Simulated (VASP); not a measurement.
These are PBEsol GGA, VASP's PBE PAW potentials (set 64) (plane waves; VASP) values and carry that method's errors.

Input for VASP

POSCAR:
```
Ag2O3
1
    0.0000000000     6.4156260003     1.8410738884
    5.2220500194     0.0000000000     1.8410738884
    5.2220500194     6.4156260003     0.0000000000
Ag O
4 6
Direct
  0.7856263350   0.1613483033   0.6039705430
  0.1890504764   0.8329241619   0.4063526457
  0.8009451813   0.6460294570   0.0886516967
  0.6783272840   0.8436473543   0.4170758381
  0.3274626090   0.9542106376   0.5121935542
  0.9570338432   0.3155299069   0.2130265301
  0.0438668008   0.7378064458   0.2957893624
  0.7355902802   0.0369734699   0.9344700931
  0.4218082807   0.4114854460   0.5834751828
  0.6667689095   0.6665248172   0.8385145540
```

**INCAR**
```
SYSTEM = Ag2O3
PREC = Accurate
ENCUT = 520
EDIFF = 1E-7
NELM = 100
ALGO = Normal
LREAL = .FALSE.
LASPH = .TRUE.
ISMEAR = 0
SIGMA = 0.01
GGA = PS
LMAXMIX = 4
LWAVE = .FALSE.
LCHARG = .FALSE.
LCALCPOL = .TRUE.
DIPOL = 0.123 0.137 0.151
ISIF = 2
```

### KPOINTS
```
K-points
0
G
 7 7 7
```

POTCAR, in this order: Ag O (PBE.64 set). Program: vasp_std.

The run wrote:

OSZICAR:
```
       N       E                     dE             d eps       ncg     rms          rms(c)
DAV:   1     0.644447662107E+03    0.64445E+03   -0.43295E+04  9600   0.166E+03
DAV:   2    -0.112841362439E+02   -0.65573E+03   -0.62087E+03 10496   0.400E+02
DAV:   3    -0.592320975278E+02   -0.47948E+02   -0.47028E+02 10792   0.113E+02
DAV:   4    -0.599480030394E+02   -0.71591E+00   -0.71434E+00 10824   0.147E+01
DAV:   5    -0.599587110510E+02   -0.10708E-01   -0.10704E-01 10720   0.167E+00    0.385E+01
DAV:   6    -0.473769952922E+02    0.12582E+02   -0.83224E+01 11784   0.785E+01    0.317E+01
DAV:   7    -0.447119650872E+02    0.26650E+01   -0.13646E+01 10368   0.327E+01    0.143E+01
DAV:   8    -0.450216806284E+02   -0.30972E+00   -0.49952E+00 11232   0.149E+01    0.919E+00
DAV:   9    -0.445812704801E+02    0.44041E+00   -0.75908E-01 12768   0.800E+00    0.326E+00
DAV:  10    -0.445345114575E+02    0.46759E-01   -0.25928E-01 10192   0.310E+00    0.159E+00
DAV:  11    -0.445282755951E+02    0.62359E-02   -0.97655E-02 11056   0.164E+00    0.530E-01
DAV:  12    -0.445259044999E+02    0.23711E-02   -0.63313E-03 13856   0.682E-01    0.140E-01
DAV:  13    -0.445259249934E+02   -0.20493E-04   -0.17065E-03 10712   0.248E-01    0.813E-02
DAV:  14    -0.445258702516E+02    0.54742E-04   -0.25096E-04 10848   0.101E-01    0.276E-02
DAV:  15    -0.445258732180E+02   -0.29664E-05   -0.54616E-05 10712   0.445E-02    0.192E-02
DAV:  16    -0.445258730732E+02    0.14483E-06   -0.58401E-06 11088   0.194E-02    0.640E-03
DAV:  17    -0.445258733553E+02   -0.28213E-06   -0.15001E-06 10504   0.889E-03    0.300E-03
DAV:  18    -0.445258734322E+02   -0.76915E-07   -0.18992E-07  6960   0.389E-03
   1 F= -.44525873E+02 E0= -.44525873E+02  d E =-.515888E-71
```

File OUTCAR:
```
------------------------ aborting loop because EDIFF is reached ----------------------------------------
  FORCE on cell =-STRESS in cart. coord.  units (eV):
  Direction    XX          YY          ZZ          XY          YZ          ZX
  --------------------------------------------------------------------------------------
  Total        1.4108816     -0.5143933      0.1298864      0.0000000     -1.6772071      0.0000000
  in kB       18.3239829     -6.6807401      1.6869139      0.0000000    -21.7829148      0.0000000
  external PRESSURE =       4.4433856 kB  Pullay stress =       0.0000000 kB
  volume of cell :      123.36
      direct lattice vectors                 reciprocal lattice vectors
     0.000000000  6.415626000  1.841073888    -0.095747838  0.077934718  0.271580626
     5.222050019  0.000000000  1.841073888     0.095747838 -0.077934718  0.271580626
     5.222050019  6.415626000  0.000000000     0.095747838  0.077934718 -0.271580626
 POSITION                                       TOTAL-FORCE (eV/Angst)
 -----------------------------------------------------------------------------------
      3.99653      8.91513      1.74345         1.305129      1.339270      0.856232
      6.47157      3.81988      1.88153         0.074160     -0.000730     -0.069440
      3.83654      5.70732      2.66399        -1.305129      1.339270      0.856232
      6.58356      7.02770      2.80207        -0.074160     -0.000730     -0.069440
      7.65764      5.38692      2.35966         0.070630     -0.290682     -0.324900
      2.76015      7.50667      2.34288        -0.025070     -1.239386      0.028547
      5.39749      2.17911      1.43912        -0.070630     -0.290682     -0.324900
      5.07293     10.71448      1.42235         0.025070     -1.239386      0.028547
      5.19573      6.44952      1.53416         0.594284      0.191529     -0.490440
      7.85939      9.65734      2.45469        -0.594284      0.191529     -0.490440
 -----------------------------------------------------------------------------------
    total drift:                               -0.000008      0.000077     -0.000169
  FREE ENERGIE OF THE ION-ELECTRON SYSTEM (eV)
  ---------------------------------------------------
  free  energy   TOTEN  =       -44.5258734322 eV

  energy  without entropy=      -44.5258734322  energy(sigma->0) =      -44.52587343

            Ionic dipole moment: p[ion]=(   -15.87503   -13.28035   -56.76537 ) |e| Angst

 Total electronic dipole moment: p[elc]=(    -0.00000   -12.29251    -0.11224 ) |e| Angst
```
(Selected blocks of OUTCAR.)

The structure comes from a computed database's Ag2O3 entry (Fdd2); how it stands against other phases isn't given here. This is one step of a path for the polarization, with the atoms displaced from equilibrium, hence the forces of up to about 2 eV/Å. The displaced cell has space group Cc.
